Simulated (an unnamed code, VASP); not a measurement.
# Cross-check of GeSe2 between VASP and the unnamed code, part 2 of 2

Wanted: the spread between two codes on one cell, functional and k mesh. The cell is taken from a series of runs on this material, whose earlier steps may have relaxed, scaled, displaced or heated it; both programs get it as it stands.

VASP 6.6.1 and the unnamed code.

So far: The structure; the unnamed code: zone-centre phonons, PBE.

## 3. VASP: zone-centre phonons, PBE

Level of this step: PBE; plane waves and PAW (Ge_d, Se) (VASP).

The same cell, functional, mesh and smearing now go to VASP, with its own data sets.

Lines of VASP's logs that name or quote its potential files are left out.

Contents of INCAR:

```
SYSTEM = GeSe2
PREC = Accurate
ENCUT = 500
EDIFF = 1E-08
NELM = 120
ISMEAR = 1
SIGMA = 0.2
LREAL = .FALSE.
ALGO = Normal
GGA = PE
NBANDS = 19
LORBIT = 11
LWAVE = .FALSE.
LCHARG = .FALSE.
ISIF = 2
IBRION = 8
LASPH = .TRUE.
GGA_COMPAT = .FALSE.
NELMDL = -8
KPAR = 2
```

Contents of POSCAR:

```
GeSe2
1.0
    3.5341328992      0.0000000000      0.0000000000
   -1.7670664496      2.9688294050      0.0000000000
    0.0000000000      0.0000000000     30.4600000000
Ge Se
1 2
Direct
    0.3324347157      0.6648694315      0.3282994091
    0.6671159754      0.3342319510      0.3840908640
    0.6671159754      0.3342319510      0.2725079542
```

Contents of KPOINTS:

```
Automatic mesh
0
Gamma
15 15 1
0 0 0
```

PAW data sets: Ge_d and Se (PBE family, release 64).

Command:

```console
> mpirun -np 2 vasp_std
```

Numbers of over 12 decimals in the logs are rounded to 6 here.

The log of the run:

```text
[banner, memory and clock lines left out]
running    2 mpi-ranks, on    1 nodes
 distrk:  each k-point on    1 cores,    2 groups
 distr:  one band on    1 cores,    1 groups

 POSCAR found type information on POSCAR GeSe
 POSCAR found :  2 types and       3 ions
 LDA part: xc-table for (Slater+PW92), standard interpolation
 POSCAR, INCAR and KPOINTS ok, starting setup
 FFT: planning ... GRIDC
 FFT: planning ... GRID_SOFT
 FFT: planning ... GRID
 WAVECAR not read
 entering main loop
       N       E                     dE             d eps       ncg     rms          rms(c)
DAV:   1     0.183859995681E+03    0.18386E+03   -0.10841E+04  2734   0.121E+03
DAV:   2     0.131355017852E+02   -0.17072E+03   -0.16557E+03  3248   0.236E+02
DAV:   3    -0.103332444479E+02   -0.23469E+02   -0.23347E+02  3246   0.106E+02
DAV:   4    -0.111123051276E+02   -0.77906E+00   -0.77736E+00  3344   0.244E+01
DAV:   5    -0.111457202498E+02   -0.33415E-01   -0.33412E-01  3653   0.467E+00
DAV:   6    -0.111460419755E+02   -0.32173E-03   -0.32172E-03  3353   0.415E-01
DAV:   7    -0.111460650902E+02   -0.23115E-04   -0.23115E-04  3782   0.105E-01
DAV:   8    -0.111460654574E+02   -0.36716E-06   -0.36728E-06  3436   0.110E-02    0.441E+00
DAV:   9    -0.110260346107E+02    0.12003E+00   -0.24709E-01  3595   0.534E+00    0.272E+00
DAV:  10    -0.110057943879E+02    0.20240E-01   -0.11905E-01  2723   0.180E+00    0.273E-01
DAV:  11    -0.110055149303E+02    0.27946E-03   -0.10182E-02  2735   0.827E-01    0.183E-01
DAV:  12    -0.110053992146E+02    0.11572E-03   -0.67132E-04  3174   0.172E-01    0.788E-02
DAV:  13    -0.110053943645E+02    0.48502E-05   -0.26639E-04  3135   0.970E-02    0.258E-02
DAV:  14    -0.110054120147E+02   -0.17650E-04   -0.56129E-05  2943   0.464E-02    0.140E-02
[...]
DAV:  20    -0.110056305973E+02   -0.75954E-05   -0.14164E-07  2604   0.111E-03    0.754E-04
DAV:  21    -0.110056330029E+02   -0.24056E-05   -0.30206E-08  2709   0.721E-04    0.184E-04
DAV:  22    -0.110056342727E+02   -0.12697E-05   -0.34117E-08  2532   0.528E-04    0.162E-04
DAV:  23    -0.110056349082E+02   -0.63555E-06   -0.38848E-09  2484   0.326E-04    0.106E-04
DAV:  24    -0.110056355634E+02   -0.65520E-06   -0.83315E-09  2183   0.261E-04    0.574E-05
DAV:  25    -0.110056356345E+02   -0.71098E-07    0.13676E-09  2706   0.104E-04    0.421E-05
DAV:  26    -0.110056357084E+02   -0.73890E-07    0.13236E-09  2358   0.819E-05    0.134E-05
DAV:  27    -0.110056357169E+02   -0.84788E-08    0.16582E-09  2189   0.436E-05
   1 F= -.11005636E+02 E0= -.11006626E+02  d E =0.296950E-02
 Linear response reoptimize wavefunctions to high precision
DAV:   1    -0.110056357245E+02   -0.76247E-08    0.16533E-09  2364   0.336E-05
DAV:   2    -0.110056357245E+02   -0.38199E-10    0.16748E-09  1944   0.185E-05
DAV:   3    -0.110056357245E+02    0.58208E-10    0.16769E-09  1616   0.135E-05
 Linear response DOF=           6
 Linear response progress:
  Degree of freedom:   1/  6
       N       E                     dE             d eps       ncg     rms          rms(c)
RMM:   1    -0.183241355902E+00   -0.18324E+00    0.66942E+00  4865   0.541E+01
RMM:   2    -0.189139500200E+00   -0.58981E-02   -0.98797E-03  7957   0.733E-01    0.512E-02
RMM:   3    -0.189086758524E+00    0.52742E-04   -0.58465E-04  8349   0.214E-01    0.314E-02
RMM:   4    -0.188843358364E+00    0.24340E-03   -0.70403E-05  8573   0.899E-02    0.314E-03
RMM:   5    -0.188846509145E+00   -0.31508E-05   -0.10961E-05  9139   0.341E-02    0.161E-03
RMM:   6    -0.188855092799E+00   -0.85837E-05   -0.23876E-06  9231   0.133E-02    0.502E-04
RMM:   7    -0.188858206649E+00   -0.31139E-05   -0.61785E-07  9381   0.491E-03    0.219E-04
RMM:   8    -0.188858196734E+00    0.99152E-08   -0.38978E-07  9138   0.220E-03    0.330E-05
RMM:   9    -0.188858535920E+00   -0.33919E-06   -0.28290E-07  9504   0.927E-04    0.218E-05
RMM:  10    -0.188858571960E+00   -0.36040E-07   -0.14335E-07  9320   0.447E-04    0.816E-06
RMM:  11    -0.188858657061E+00   -0.85101E-07   -0.11008E-07  9653   0.220E-04    0.390E-06
RMM:  12    -0.188858700120E+00   -0.43059E-07   -0.81015E-08  9589   0.120E-04    0.119E-06
RMM:  13    -0.188858714703E+00   -0.14584E-07   -0.62970E-08  9395   0.672E-05    0.574E-07
RMM:  14    -0.188858725295E+00   -0.10592E-07   -0.43580E-08  9043   0.404E-05    0.293E-07
RMM:  15    -0.188858727382E+00   -0.20861E-08   -0.31322E-08  6783   0.256E-05    0.359E-07
 first order change of Fermi-energy   0.52571E-04
 force on displaced ion       1 direction 1 :  -3.135   0.002   0.000
 Linear response progress:
  Degree of freedom:   2/  6
       N       E                     dE             d eps       ncg     rms          rms(c)
RMM:   1    -0.182840352810E+00   -0.18284E+00    0.67799E+00  2754   0.544E+01
RMM:   2    -0.188723469270E+00   -0.58831E-02   -0.97794E-03  4505   0.732E-01    0.513E-02
RMM:   3    -0.188674886955E+00    0.48582E-04   -0.58219E-04  4731   0.212E-01    0.314E-02
RMM:   4    -0.188428835181E+00    0.24605E-03   -0.72319E-05  4879   0.891E-02    0.320E-03
RMM:   5    -0.188429728190E+00   -0.89301E-06   -0.11950E-05  5310   0.342E-02    0.159E-03
RMM:   6    -0.188438412969E+00   -0.86848E-05   -0.16733E-06  5284   0.131E-02    0.499E-04
RMM:   7    -0.188441699806E+00   -0.32868E-05   -0.31368E-07  5286   0.492E-03    0.211E-04
[...]
Degree of freedom:   3/  6
       N       E                     dE             d eps       ncg     rms          rms(c)
RMM:   1    -0.211549874786E+00   -0.21155E+00    0.62387E+00  2770   0.542E+01
RMM:   2    -0.217372895113E+00   -0.58230E-02   -0.11510E-02  4499   0.758E-01    0.110E-01
RMM:   3    -0.217150254241E+00    0.22264E-03   -0.72040E-04  4816   0.235E-01    0.688E-02
RMM:   4    -0.216982843540E+00    0.16741E-03   -0.23181E-04  4865   0.115E-01    0.373E-02
RMM:   5    -0.216854888814E+00    0.12795E-03   -0.58334E-05  4951   0.554E-02    0.888E-03
RMM:   6    -0.216869423483E+00   -0.14535E-04   -0.57005E-06  5212   0.207E-02    0.357E-03
RMM:   7    -0.216898234976E+00   -0.28811E-04   -0.22589E-06  5157   0.840E-03    0.918E-04
RMM:   8    -0.216901546606E+00   -0.33116E-05   -0.38501E-07  5212   0.392E-03    0.525E-04
RMM:   9    -0.216901391270E+00    0.15534E-06   -0.39018E-07  5197   0.195E-03    0.147E-04
RMM:  10    -0.216902627840E+00   -0.12366E-05   -0.33182E-07  5283   0.113E-03    0.101E-04
RMM:  11    -0.216902560378E+00    0.67462E-07   -0.80097E-07  5094   0.681E-04    0.637E-05
RMM:  12    -0.216902569752E+00   -0.93742E-08   -0.37975E-07  5286   0.448E-04    0.322E-05
RMM:  13    -0.216902388145E+00    0.18161E-06   -0.37796E-07  5310   0.286E-04    0.215E-05
RMM:  14    -0.216902496182E+00   -0.10804E-06   -0.15471E-07  5452   0.209E-04    0.915E-06
RMM:  15    -0.216902548577E+00   -0.52395E-07   -0.11563E-07  5420   0.136E-04    0.443E-06
RMM:  16    -0.216902603456E+00   -0.54879E-07   -0.89410E-08  5382   0.886E-05    0.188E-06
RMM:  17    -0.216902602341E+00    0.11148E-08   -0.61881E-08  5441   0.540E-05    0.153E-06
 first order change of Fermi-energy   0.92794E-03
 force on displaced ion       1 direction 3 :   0.000  -0.049  -4.908
 Linear response progress:
  Degree of freedom:   4/  6
       N       E                     dE             d eps       ncg     rms          rms(c)
RMM:   1    -0.739748522921E-01   -0.73975E-01    0.44674E-02  9563   0.128E+00
RMM:   2    -0.737159628071E-01    0.25889E-03   -0.37740E-03  7493   0.327E-01    0.804E-02
RMM:   3    -0.739440277335E-01   -0.22806E-03   -0.15158E-04  7841   0.722E-02    0.433E-02
RMM:   4    -0.742369537564E-01   -0.29293E-03   -0.41181E-05  8543   0.396E-02    0.593E-03
RMM:   5    -0.742448691841E-01   -0.79154E-05   -0.19237E-06  8839   0.846E-03    0.213E-03
RMM:   6    -0.742403238042E-01    0.45454E-05   -0.17238E-07  8811   0.245E-03    0.857E-04
RMM:   7    -0.742424491465E-01   -0.21253E-05   -0.16710E-07  8854   0.879E-04    0.576E-04
RMM:   8    -0.742450248345E-01   -0.25757E-05   -0.11570E-07  8757   0.502E-04    0.114E-04
RMM:   9    -0.742456821676E-01   -0.65733E-06   -0.73443E-08  9046   0.159E-04    0.396E-05
RMM:  10    -0.742455773811E-01    0.10479E-06    0.13251E-08  8896   0.672E-05    0.814E-06
RMM:  11    -0.742456209406E-01   -0.43560E-07   -0.51341E-09  9417   0.211E-05    0.449E-06
RMM:  12    -0.742456598207E-01   -0.38880E-07    0.37368E-09  8744   0.906E-06    0.896E-07
RMM:  13    -0.742456619043E-01   -0.20836E-08    0.42783E-09  7232   0.225E-06    0.360E-07
 first order change of Fermi-energy  -0.37805E-04
 force on displaced ion       2 direction 1 :   0.033   0.006   0.000
 Linear response progress:
  Degree of freedom:   5/  6
       N       E                     dE             d eps       ncg     rms          rms(c)
RMM:   1    -0.732876851758E-01   -0.73288E-01    0.41823E-02  5418   0.128E+00
RMM:   2    -0.728993890605E-01    0.38830E-03   -0.38129E-03  4258   0.330E-01    0.789E-02
RMM:   3    -0.731304273644E-01   -0.23104E-03   -0.14323E-04  4425   0.724E-02    0.427E-02
RMM:   4    -0.734180204123E-01   -0.28759E-03   -0.42076E-05  4911   0.392E-02    0.950E-03
RMM:   5    -0.734243238045E-01   -0.63034E-05   -0.36282E-06  4887   0.953E-03    0.458E-03
RMM:   6    -0.734242903433E-01    0.33461E-07   -0.43561E-07  4896   0.490E-03    0.121E-03
RMM:   7    -0.734233961976E-01    0.89415E-06   -0.62371E-08  5105   0.137E-03    0.445E-04
RMM:   8    -0.734279268752E-01   -0.45307E-05   -0.25840E-08  4921   0.636E-04    0.640E-05
RMM:   9    -0.734280020155E-01   -0.75140E-07   -0.10544E-08  5067   0.163E-04    0.289E-05
RMM:  10    -0.734279659160E-01    0.36099E-07   -0.92346E-09  5016   0.769E-05    0.920E-06
RMM:  11    -0.734280019042E-01   -0.35988E-07   -0.38428E-09  5150   0.228E-05    0.520E-06
RMM:  12    -0.734280507852E-01   -0.48881E-07   -0.34890E-09  5064   0.219E-05    0.266E-06
RMM:  13    -0.734280576914E-01   -0.69062E-08    0.93561E-10  5117   0.896E-06    0.206E-06
 first order change of Fermi-energy  -0.23736E-02
 force on displaced ion       2 direction 2 :   0.000  -0.143  -0.107
 Linear response progress:
  Degree of freedom:   6/  6
       N       E                     dE             d eps       ncg     rms          rms(c)
RMM:   1    -0.123998272073E+00   -0.12400E+00    0.59278E-02  5041   0.152E+00
RMM:   2    -0.122084170906E+00    0.19141E-02   -0.59393E-03  4554   0.368E-01    0.914E-02
RMM:   3    -0.122134498107E+00   -0.50327E-04   -0.14973E-04  4734   0.686E-02    0.539E-02
RMM:   4    -0.122198059386E+00   -0.63561E-04   -0.96693E-05  4821   0.387E-02    0.380E-02
RMM:   5    -0.122192874686E+00    0.51847E-05   -0.24658E-05  4814   0.216E-02    0.768E-03
RMM:   6    -0.122204544985E+00   -0.11670E-04   -0.75506E-07  4713   0.662E-03    0.254E-03
RMM:   7    -0.122202249289E+00    0.22957E-05   -0.17349E-07  4949   0.276E-03    0.511E-04
RMM:   8    -0.122203216357E+00   -0.96707E-06   -0.21904E-08  4677   0.127E-03    0.280E-04
RMM:   9    -0.122205159329E+00   -0.19430E-05   -0.32765E-08  4988   0.778E-04    0.139E-04
RMM:  10    -0.122206076344E+00   -0.91701E-06   -0.22958E-08  4771   0.572E-04    0.839E-05
RMM:  11    -0.122206762715E+00   -0.68637E-06   -0.27653E-08  4941   0.371E-04    0.583E-05
RMM:  12    -0.122207199492E+00   -0.43678E-06   -0.24387E-08  4866   0.242E-04    0.222E-05
RMM:  13    -0.122207284559E+00   -0.85068E-07   -0.11643E-08  5175   0.134E-04    0.147E-05
RMM:  14    -0.122207264233E+00    0.20326E-07    0.35958E-08  5252   0.856E-05    0.672E-06
RMM:  15    -0.122207289649E+00   -0.25416E-07   -0.19696E-08  5149   0.467E-05    0.330E-06
RMM:  16    -0.122207314056E+00   -0.24407E-07   -0.23023E-08  5231   0.299E-05    0.242E-06
RMM:  17    -0.122207323102E+00   -0.90463E-08    0.12632E-09  5154   0.162E-05    0.112E-06
 first order change of Fermi-energy  -0.57282E+00
 force on displaced ion       2 direction 3 :  -0.000  -0.116  -5.574
 Linear response finished
```

From OUTCAR (step 3):

```text
ion  position               nearest neighbor table
   1  0.332  0.665  0.328-   3 2.61   2 2.61   3 2.64   2 2.64   3 2.64   2 2.64
   2  0.667  0.334  0.384-   1 2.61   1 2.64   1 2.64
   3  0.667  0.334  0.273-   1 2.61   1 2.64   1 2.64

  LATTYP: Found a base centered orthorhombic cell.
 ALAT       =     3.5341328992
 B/A-ratio  =     1.6800892834
 C/A-ratio  =     8.6188043486

 Subroutine GETGRP returns: Found  4 space group operations
 (whereof  2 operations were pure point group operations)

The static configuration has the point symmetry C_1h.
 The point group associated with its full space group is C_2v.

 Found     64 irreducible k-points:

   k-points           NKPTS =     64   k-points in BZ     NKDIM =     64   number of bands    NBANDS=     19

   dimension x,y,z NGX =    28 NGY =   28 NGZ =  224
   dimension x,y,z NGXF=    56 NGYF=   56 NGZF=  448

   ENCUT  =  500.0 eV  36.75 Ry    6.06 a.u.   6.44  6.30 55.54*2*pi/ulx,y,z

   NELECT =      26.0000    total number of electrons

 k-points in reciprocal lattice and weights: Automatic mesh
   0.00000000  0.00000000  0.00000000       0.004
   0.06666667 -0.00000000  0.00000000       0.018
   0.13333333  0.00000000  0.00000000       0.018
   0.20000000  0.00000000  0.00000000       0.018
   0.26666667  0.00000000  0.00000000       0.018
   0.33333333  0.00000000  0.00000000       0.018
   0.40000000 -0.00000000  0.00000000       0.018
   0.46666667 -0.00000000  0.00000000       0.018
   0.00000000  0.06666667  0.00000000       0.009
[...]
0.00000000  0.46666667  0.00000000       0.009
   0.06666667  0.46666667  0.00000000       0.009

 average (electrostatic) potential at core
       1 -83.0146       2 -61.6467       3 -61.6467

  Total        0.4262168      1.3388959      0.0387288      0.0000000      0.0000000      0.0000000
  in kB        2.1366977      6.7121147      0.1941539      0.0000000      0.0000000      0.0000000
  external PRESSURE =       3.0143221 kB  Pullay stress =       0.0000000 kB

  energy-cutoff  :      500.00
  volume of cell :      319.59
      direct lattice vectors                 reciprocal lattice vectors
     3.534132899  0.000000000  0.000000000     0.282954837  0.168416548  0.000000000
    -1.767066450  2.968829405  0.000000000     0.000000000  0.336833096  0.000000000
     0.000000000  0.000000000 30.460000000     0.000000000  0.000000000  0.032829941

 POSITION                                       TOTAL-FORCE (eV/Angst)
 -----------------------------------------------------------------------------------
     -0.00000      1.97388     10.00000        -0.000000      0.000863      0.000000
      1.76707      0.99228     11.69941         0.000000     -0.000432      0.016202
      1.76707      0.99228      8.30059         0.000000     -0.000432     -0.016202
 -----------------------------------------------------------------------------------
    total drift:                               -0.000001      0.002251     -0.000146

 Eigenvectors and eigenvalues of the dynamical matrix
 ----------------------------------------------------

   1 f  =    5.181767 THz    32.558001 2PiTHz  172.845136 cm-1    21.430056 meV
             X         Y         Z           dx          dy          dz
     -0.000000  1.973884 10.000000     0.000000    0.059643    0.000000
      1.767066  0.992278 11.699408    -0.000000   -0.028464   -0.705274
      1.767066  0.992278  8.300592    -0.000000   -0.028464    0.705274

   2 f  =    4.923055 THz    30.932464 2PiTHz  164.215425 cm-1    20.360109 meV
             X         Y         Z           dx          dy          dz
     -0.000000  1.973884 10.000000     0.000000    0.000000    0.825629
      1.767066  0.992278 11.699408    -0.000000   -0.013901   -0.398717
      1.767066  0.992278  8.300592    -0.000000    0.013901   -0.398717

   3 f  =    4.199438 THz    26.385847 2PiTHz  140.078171 cm-1    17.367472 meV
             X         Y         Z           dx          dy          dz
     -0.000000  1.973884 10.000000     0.000000   -0.825005    0.000000
      1.767066  0.992278 11.699408    -0.000000    0.396351   -0.050880
      1.767066  0.992278  8.300592    -0.000000    0.396351    0.050880

   4 f  =    3.947106 THz    24.800396 2PiTHz  131.661269 cm-1    16.323910 meV
             X         Y         Z           dx          dy          dz
     -0.000000  1.973884 10.000000     0.822997   -0.000000   -0.000000
      1.767066  0.992278 11.699408    -0.401669    0.000000    0.000000
      1.767066  0.992278  8.300592    -0.401669   -0.000000    0.000000

   5 f/i=    0.003934 THz     0.024717 2PiTHz    0.131217 cm-1     0.016269 meV
             X         Y         Z           dx          dy          dz
     -0.000000  1.973884 10.000000    -0.000000    0.561969   -0.000000
      1.767066  0.992278 11.699408    -0.000000    0.584889    0.000157
      1.767066  0.992278  8.300592    -0.000000    0.584889   -0.000157

   6 f/i=    0.016361 THz     0.102797 2PiTHz    0.545731 cm-1     0.067662 meV
             X         Y         Z           dx          dy          dz
     -0.000000  1.973884 10.000000     0.000000   -0.000000   -0.563990
      1.767066  0.992278 11.699408     0.000000   -0.000419   -0.583916
      1.767066  0.992278  8.300592     0.000000    0.000419   -0.583916

   7 f/i=    0.032635 THz     0.205051 2PiTHz    1.088584 cm-1     0.134967 meV
             X         Y         Z           dx          dy          dz
     -0.000000  1.973884 10.000000     0.568046    0.000000    0.000000
      1.767066  0.992278 11.699408     0.581947    0.000000    0.000000
      1.767066  0.992278  8.300592     0.581947    0.000000    0.000000

   8 f/i=    2.170153 THz    13.635476 2PiTHz   72.388525 cm-1     8.975029 meV
             X         Y         Z           dx          dy          dz
     -0.000000  1.973884 10.000000     0.000000    0.000000    0.015900
      1.767066  0.992278 11.699408     0.000000    0.706970   -0.008185
      1.767066  0.992278  8.300592    -0.000000   -0.706970   -0.008185

   9 f/i=    2.287159 THz    14.370644 2PiTHz   76.291411 cm-1     9.458925 meV
             X         Y         Z           dx          dy          dz
     -0.000000  1.973884 10.000000     0.000000    0.000000   -0.000000
      1.767066  0.992278 11.699408     0.707107   -0.000000    0.000000
      1.767066  0.992278  8.300592    -0.707107    0.000000    0.000000

 ELASTIC MODULI CONTR FROM IONIC RELAXATION (kBar)
 Direction    XX          YY          ZZ          XY          YZ          ZX
 --------------------------------------------------------------------------------
 XX         -14.4098    -19.7954    -59.0558      0.0000     -0.0000      0.0000
 YY         -19.7954    -33.7765    -88.2749      0.0000     -0.0000      0.0000
 ZZ         -59.0558    -88.2749   -249.7893      0.0000     -0.0000      0.0000
 XY           0.0000      0.0000      0.0000     -0.7999     -0.0000     -0.0000
 YZ          -0.0000     -0.0000     -0.0000     -0.0000     -0.0660      0.0000
 ZX           0.0000      0.0000      0.0000     -0.0000      0.0000      0.0000
 --------------------------------------------------------------------------------
```

## 4. Side by side

Known differences besides the potentials themselves: the unnamed code cuts the interaction across the vacuum, VASP repeats the sheet without a dipole correction; the data sets hold 46 valence electrons in the unnamed code (on its PAW soft_1 files) and 26 in VASP; the cutoff is 420 eV in the unnamed code and 500 eV in VASP. Total energies have different zeros and are not compared.

Compared:

```tsv
quantity	unnamed code	VASP	difference
optical mode 1 (imaginary, printed as negative) (cm⁻¹)	-76.2	-76.3	+0.1
optical mode 2 (imaginary, printed as negative) (cm⁻¹)	-72.1	-72.4	+0.3
optical mode 3 (cm⁻¹)	132.9	131.7	+0.93 %
optical mode 4 (cm⁻¹)	140.0	140.1	-0.08 %
optical mode 5 (cm⁻¹)	164.3	164.2	+0.06 %
optical mode 6 (cm⁻¹)	172.2	172.8	-0.38 %
```

Modes are paired by rising frequency, not by their patterns, so a pair may set unlike modes beside each other; they are those without the splitting of longitudinal modes. Where the cell holds vacuum, a pressure given here is an average over it and none of the material.

## 5. Results

| Property | Result |
| --- | --- |
| r.m.s. difference of the optical zone-centre modes, each program's sorted by frequency (zone-centre phonons, PBE) | 0.58 cm⁻¹ |
| difference in optical mode 3 (zone-centre phonons, PBE) | +0.9 % |

In words: The r.m.s. difference of the optical zone-centre modes, each program's sorted by frequency is 0.58 cm⁻¹ (zone-centre phonons, PBE). The data sets hold unlike numbers of valence electrons (46 in the unnamed code and 26 in VASP), so part of the differences may come from the potentials. Among the rows given in per cent, the largest difference of the zone-centre phonons, PBE pair is in optical mode 3, +0.9 %. How closely two codes agree says nothing of how well the functional describes the real material.

[Lines on the potential files, build, host, timing and source positions are cut from VASP's logs without a mark.]

[Logs are printed without paths, hosts, clocks, repeated set-up lines and the standing remarks that a program may print on its own settings, such as how far it seeks lower states.]

[Hosts, paths, dates, database ids (printed as entryN), source tags and the programs' standing remarks are cut or masked in the printed files.]

[VASP runs that did not converge can be left out without a line of their own.]
